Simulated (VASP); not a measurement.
Here is the system:

```yaml
crystal:
  lattice:
    - [0.00000, 3.25890, 3.25890]
    - [3.25890, 0.00000, 3.25890]
    - [3.25890, 3.25890, 0.00000]
  atoms:
    - { symbol: Mg, position: [0.25000, 0.25000, 0.25000] }
    - { symbol: Mg, position: [0.75000, 0.75000, 0.75000] }
    - { symbol: Ge, position: [0.00000, 0.00000, 0.00000] }
```

All values below come from PBE GGA, VASP's PBE PAW potentials (set 64) (plane waves; VASP 6.6.1). Numerical set-up: 400 eV cut-off, 5×5×5 Γ-centred mesh, Gaussian smearing of 0.050 eV, potentials Mg Ge_d.

### Question
Give the stress tensor in GPa (positive for a compressed cell).

### Answer

```
-2.42   0.00   0.00
 0.00  -2.42   0.00
 0.00   0.00  -2.42
```
The pressure is its mean diagonal, -2.42 GPa.

The compound is Mg2Ge in the antifluorite structure. The cell was not relaxed at this level.
